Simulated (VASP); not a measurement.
Computed with LDA (Ceperley-Alder, Perdew-Zunger), VASP's LDA PAW potentials (set 64) (plane waves; VASP).

Input for VASP

File KPOINTS_OPT:
```
k-points along high-symmetry lines
16
Line-mode
Reciprocal
  0.000000   0.000000   0.000000 ! GAMMA
  0.500000   0.000000   0.500000 ! X

  0.500000   0.000000   0.500000 ! X
  0.625000   0.250000   0.625000 ! U

  0.375000   0.375000   0.750000 ! K
  0.000000   0.000000   0.000000 ! GAMMA

  0.000000   0.000000   0.000000 ! GAMMA
  0.500000   0.500000   0.500000 ! L

  0.500000   0.500000   0.500000 ! L
  0.500000   0.250000   0.750000 ! W

  0.500000   0.250000   0.750000 ! W
  0.500000   0.000000   0.500000 ! X
```

**KPOINTS**
```
Automatic mesh
0
Gamma
9 9 9
0 0 0
```

INCAR:
```
! general
SYSTEM  = PbS
PREC    = Accurate
ENCUT   = 400
LREAL   = .FALSE.
LASPH   = .TRUE.

! electronic loop
EDIFF   = 1E-7
NELM    = 100
ALGO    = Normal
LMAXMIX = 4

! smearing
ISMEAR  = 0
SIGMA   = 0.05

! ions
ISIF    = 2

! output
LWAVE   = .TRUE.
LCHARG  = .FALSE.
LORBIT  = 11
```

POSCAR:
```
PbS
1
    0.0000000000     2.8631042220     2.8631042220
    2.8631042220     0.0000000000     2.8631042220
    2.8631042220     2.8631042220     0.0000000000
Pb S
1 1
Direct
  0.0000000000   0.0000000000   0.0000000000
  0.5000000000   0.5000000000   0.5000000000
```

POTCAR, in this order: Pb_d S (LDA.64 set). Program: vasp_std.

The resulting files:

**OSZICAR**
```
       N       E                     dE             d eps       ncg     rms          rms(c)
DAV:   1     0.146166614152E+03    0.14617E+03   -0.85944E+03  1000   0.127E+03
DAV:   2     0.110852643181E+01   -0.14506E+03   -0.14146E+03  1046   0.337E+02
DAV:   3    -0.100901810068E+02   -0.11199E+02   -0.11150E+02  1286   0.101E+02
DAV:   4    -0.103366666676E+02   -0.24649E+00   -0.24638E+00  1118   0.174E+01
DAV:   5    -0.103448914903E+02   -0.82248E-02   -0.82246E-02  1408   0.295E+00    0.552E+00
DAV:   6    -0.996895720283E+01    0.37593E+00   -0.11069E+00  1494   0.943E+00    0.387E+00
DAV:   7    -0.996036158012E+01    0.85956E-02   -0.11415E-01  1086   0.205E+00    0.193E+00
DAV:   8    -0.995744001096E+01    0.29216E-02   -0.97970E-03  1166   0.127E+00    0.914E-02
DAV:   9    -0.995719747413E+01    0.24254E-03   -0.13842E-03  1486   0.394E-01    0.856E-02
DAV:  10    -0.995722355559E+01   -0.26081E-04   -0.13400E-04  1076   0.114E-01    0.354E-02
DAV:  11    -0.995721687053E+01    0.66851E-05   -0.33199E-05  1358   0.760E-02    0.166E-02
DAV:  12    -0.995721699614E+01   -0.12561E-06   -0.18063E-06  1244   0.144E-02    0.341E-03
DAV:  13    -0.995721699315E+01    0.29875E-08   -0.29744E-08   630   0.253E-03
   1 F= -.99572170E+01 E0= -.99572170E+01  d E =-.650054E-15
       N       E                     dE             ncg
       N       E                     dE             ncg
       N       E                     dE             ncg
```

OUTCAR:
```
------------------------ aborting loop because EDIFF is reached ----------------------------------------
  FORCE on cell =-STRESS in cart. coord.  units (eV):
  Direction    XX          YY          ZZ          XY          YZ          ZX
  --------------------------------------------------------------------------------------
  Total        1.3464581      1.3464581      1.3464581     -0.0000000      0.0000000     -0.0000000
  in kB       45.9580890     45.9580890     45.9580890     -0.0000000      0.0000000     -0.0000000
  external PRESSURE =      45.9580890 kB  Pullay stress =       0.0000000 kB
  volume of cell :       46.94
      direct lattice vectors                 reciprocal lattice vectors
     0.000000000  2.863104222  2.863104222    -0.174635627  0.174635627  0.174635627
     2.863104222  0.000000000  2.863104222     0.174635627 -0.174635627  0.174635627
     2.863104222  2.863104222  0.000000000     0.174635627  0.174635627 -0.174635627
  FREE ENERGIE OF THE ION-ELECTRON SYSTEM (eV)
  ---------------------------------------------------
  free  energy   TOTEN  =        -9.9572169932 eV

  energy  without entropy=       -9.9572169932  energy(sigma->0) =       -9.95721699

 total charge

# of ion       s       p       d       tot
------------------------------------------
    1        1.479   0.594   9.853  11.926
    2        1.357   2.339   0.000   3.696
--------------------------------------------------
tot          2.836   2.933   9.853  15.622
```
(Selected blocks of OUTCAR.)

### OUTCAR
```
 val. band max:        6.7957688212   @ k =   0.4444   0.0000   0.0000

 cond. band min:       7.4731816663   @ k =   0.4444   0.0000   0.0000


 Fermi energy:         7.0550425546

 k-point     1 :       0.0000    0.0000    0.0000
  band No.  band energies     occupation
      1      -9.9260      2.00000
      2      -9.9260      2.00000
      3      -9.9260      2.00000
      4      -9.9211      2.00000
      5      -9.9211      2.00000
      6      -7.5206      2.00000
      7       1.2043      2.00000
      8       4.3621      2.00000
      9       4.3621      2.00000
     10       4.3621      2.00000
     11      12.4606      0.00000
     12      12.4606      0.00000
     13      12.4606      0.00000
     14      13.4426      0.00000

 k-point     2 :       0.1111    0.0000    0.0000
  band No.  band energies     occupation
      1      -9.9282      2.00000
      2      -9.9282      2.00000
      3      -9.9256      2.00000
      4      -9.9167      2.00000
      5      -9.9167      2.00000
      6      -7.3941      2.00000
      7       0.6613      2.00000
      8       4.4045      2.00000
      9       4.4045      2.00000
     10       4.7908      2.00000
     11      11.2042      0.00000
     12      11.6402      0.00000
     13      11.6402      0.00000
     14      13.4743      0.00000

 k-point     3 :       0.2222    0.0000    0.0000
  band No.  band energies     occupation
      1      -9.9427      2.00000
      2      -9.9427      2.00000
      3      -9.9252      2.00000
      4      -9.8962      2.00000
      5      -9.8962      2.00000
      6      -7.0310      2.00000
      7      -0.4497      2.00000
      8       4.5268      2.00000
      9       4.5268      2.00000
     10       5.5626      2.00000
     11       9.6020      0.00000
     12      10.3794      0.00000
     13      10.3794      0.00000
     14      13.5545      0.00000

 k-point     4 :       0.3333    0.0000    0.0000
  band No.  band energies     occupation
...
```

Unless said otherwise, spin-orbit coupling is left out, though it shifts the bands of the heavy elements here.

The compound is PbS in the rock salt structure. This cell is one point of a volume scan, at 0.94 of the reference volume. The band edges printed above come from the 9×9×9 mesh alone, which misses L and so makes the gap far too wide: at the sampled points of the band path it is at most about 0.04 eV, at the first point after L on the line L–W. That value is only an upper bound: a finer path there could show a smaller gap or none.
